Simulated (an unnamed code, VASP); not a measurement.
# GaAsH4 (GaAs wire along [110], 2 atoms a period, H-terminated): VASP beside the unnamed code, part 2 of 2

Wanted: the spread between two codes on one cell, functional and k mesh. Of the first pair: The structure shown is the start of the unnamed-code relaxation below; VASP solves that cell, so the two are compared at the walk's first step.

VASP 6.6.1 and the unnamed code.

So far: The structure; the unnamed code: relaxation, PBE; VASP: single point, PBE, start cell, pair 1.

### Step 4. Differences

Known differences besides the potentials themselves: the data sets hold 32 valence electrons in the unnamed code (on its default PAW (the set named soft_2) files) and 22 in VASP; the cutoff is 420 eV in the unnamed code and 400 eV in VASP. Total energies have different zeros and are not compared.

Forces (eV/Å; atoms numbered as in POSCAR):

```
atom       unnamed x, y, z          VASP x, y, z
  H1  0.405, -0.091, 0.000  0.415, -0.081, 0.000
  H2   0.036, 0.755, 0.000   0.082, 0.695, 0.000
  H3  0.036, -0.755, 0.000  0.082, -0.695, 0.000
  H4   0.405, 0.091, 0.000   0.415, 0.081, 0.000
 Ga5  -0.676, 0.000, 0.000  -0.710, 0.000, 0.000
 As6  -0.207, 0.000, 0.000  -0.284, 0.000, 0.000
```

The forces differ by 32 meV/Å r.m.s., which is 9.9 % of the r.m.s. force of 0.327 eV/Å (both taken over all components).

### Step 5. The unnamed code: relaxation, PBE

This run makes the geometry at which the two programs are then compared. The cell compared in this pair holds 391.50 Å³, against 383.09 Å³ for the pair before.

The structure compared here is the end of the unnamed-code relaxation.

This is the run of step 2 again, met here at its other cell.

### Step 6. VASP: single point, PBE, cell relaxed in part, pair 2

The same cell, functional, mesh and smearing now go to VASP, with its own data sets.

Contents of INCAR:

```
SYSTEM = GaAsH4
PREC = Accurate
ENCUT = 500
EDIFF = 1E-06
NELM = 120
ISMEAR = -1
SIGMA = 0.05
LREAL = .FALSE.
ALGO = Normal
GGA = PE
NBANDS = 17
LORBIT = 11
LWAVE = .FALSE.
LCHARG = .FALSE.
ISIF = 2
LASPH = .TRUE.
GGA_COMPAT = .FALSE.
EFERMI = MIDGAP
KPAR = 2
```

Contents of POSCAR:

```
GaAsH4
1.0
   10.0450000000      0.0000000000      0.0000000000
    0.0000000000      9.3800000000      0.0000000000
    0.0000000000      0.0000000000      4.1550883553
H Ga As
4 1 1
Direct
    0.3495819528      0.3524497824      0.0000000000
    0.6602495090      0.3784164437      0.5000000000
    0.6602495090      0.6215973303      0.5000000000
    0.3495819528      0.6475639916      0.0000000000
    0.4212018201      0.5000068870      0.0000000000
    0.5607419792      0.5000068870      0.5000000000
```

Contents of KPOINTS:

```
Automatic mesh
0
Gamma
1 1 20
0 0 0
```

PAW data sets: H, Ga_d and As (PBE family, release 64).

On the command line:

```console
$ mpirun -np 2 vasp_std
```

Numbers of over 12 decimals in the logs are rounded to 6 here.

Output:

```text
[... set-up lines as in an earlier step ...]
 entering main loop
       N       E                     dE             d eps       ncg     rms          rms(c)
DAV:   1     0.928678608641E+02    0.92868E+02   -0.81720E+03   438   0.906E+02
DAV:   2    -0.107773638760E+02   -0.10365E+03   -0.10078E+03   451   0.185E+02
DAV:   3    -0.215248328614E+02   -0.10747E+02   -0.10729E+02   505   0.635E+01
DAV:   4    -0.217821663055E+02   -0.25733E+00   -0.25724E+00   545   0.121E+01
[...]
DAV:  17    -0.205626757675E+02   -0.12727E-04   -0.13457E-06   387   0.788E-03    0.957E-04
DAV:  18    -0.205626870721E+02   -0.11305E-04   -0.20698E-06   317   0.645E-03    0.346E-04
DAV:  19    -0.205626875241E+02   -0.45203E-06   -0.74194E-08   420   0.232E-03
   1 F= -.20562688E+02 E0= -.20562688E+02  d E =-.100793E-15
```

From OUTCAR (step 6):

```text
  Total        0.0368978      0.0497410      0.0268554      0.0000000      0.0000000      0.0000000
  in kB        0.1510005      0.2035598      0.1099031      0.0000000      0.0000000      0.0000000
  external PRESSURE =       0.1548211 kB  Pullay stress =       0.0000000 kB

 POSITION                                       TOTAL-FORCE (eV/Angst)
 -----------------------------------------------------------------------------------
      3.51155      3.30598      0.00000         0.010364      0.018536      0.000000
      6.63221      3.54955      2.07754         0.057068     -0.059124      0.000000
      6.63221      5.83058      2.07754         0.057068      0.059124      0.000000
      3.51155      6.07415      0.00000         0.010364     -0.018536      0.000000
      4.23097      4.69006      0.00000        -0.041141      0.000000      0.000000
      5.63265      4.69006      2.07754        -0.093722      0.000000      0.000000
 -----------------------------------------------------------------------------------
    total drift:                               -0.000158     -0.000001      0.000003

  FREE ENERGIE OF THE ION-ELECTRON SYSTEM (eV)
  ---------------------------------------------------
  free  energy   TOTEN  =       -20.5626875241 eV

  energy  without entropy=      -20.5626875241  energy(sigma->0) =      -20.56268752

[... 1 part as in an earlier step ...]

[... 2 further parts left out ...]
[key lines of the parts left out:]
E-fermi :  -3.0834
```

### Step 7. Side by side

What differs besides the data sets and the points named for the pairs above, as far as they apply: the data sets hold 32 valence electrons in the unnamed code (on its default PAW (the set named soft_2) files) and 22 in VASP; the cutoff is 420 eV in the unnamed code and 500 eV in VASP; the unnamed code's pressure holds a Pulay correction, VASP's none. Total energies have different zeros and are not compared.

Compared:

```
              quantity  unnamed  VASP  difference
        pressure (GPa)    0.01   0.02       -0.01
gap on the k mesh (eV)   3.582  3.577      +0.005
```

Forces (eV/Å; atoms numbered as in POSCAR):

```
atom        unnamed x, y, z          VASP x, y, z
  H1    0.000, 0.001, 0.000   0.010, 0.019, 0.000
  H2   -0.001, 0.003, 0.000  0.057, -0.059, 0.000
  H3  -0.001, -0.003, 0.000   0.057, 0.059, 0.000
  H4   0.000, -0.001, 0.000  0.010, -0.019, 0.000
 Ga5   -0.007, 0.000, 0.000  -0.041, 0.000, 0.000
 As6    0.009, 0.000, 0.000  -0.094, 0.000, 0.000
```

The forces differ by 39 meV/Å r.m.s., where the r.m.s. force is 0.003 eV/Å in the unnamed code and 0.037 eV/Å in VASP: the atoms lie near their places of rest in the unnamed code, so a percentage would say little (all taken over all components). A gap on the mesh is an upper bound, since the band edges may lie between its points.

### Step 8. Results

| Quantity | Value |
| --- | --- |
| r.m.s. force difference (single point, PBE, start cell, pair 1) | 9.9 % of the r.m.s. force |
| r.m.s. force difference (single point, PBE, cell relaxed in part, pair 2) | 39 meV/Å |

**Reading.** The r.m.s. force difference is 9.9 % of the r.m.s. force (single point, PBE, start cell, pair 1), beyond the 3 % picked in this series as the mark of a large difference. The data sets hold unlike numbers of valence electrons (32 in the unnamed code and 22 in VASP), so part of the differences may come from the potentials. What causes the difference of the single point, PBE, start cell, pair 1 pair stays open here. What causes the difference of the single point, PBE, cell relaxed in part, pair 2 pair stays open here. Such differences can come from data sets, numerical settings and the points named under the comparisons, not from the functional's error against experiment.

[Lines on the potential files, build, host, timing and source positions are cut from VASP's logs without a mark.]

[Logs are printed without paths, hosts, clocks, repeated set-up lines and the standing remarks that a program may print on its own settings, such as how far it seeks lower states.]

[Hosts, paths, dates, database ids (printed as entryN), source tags and the programs' standing remarks are cut or masked in the printed files.]

[VASP runs that did not converge can be left out without a line of their own.]
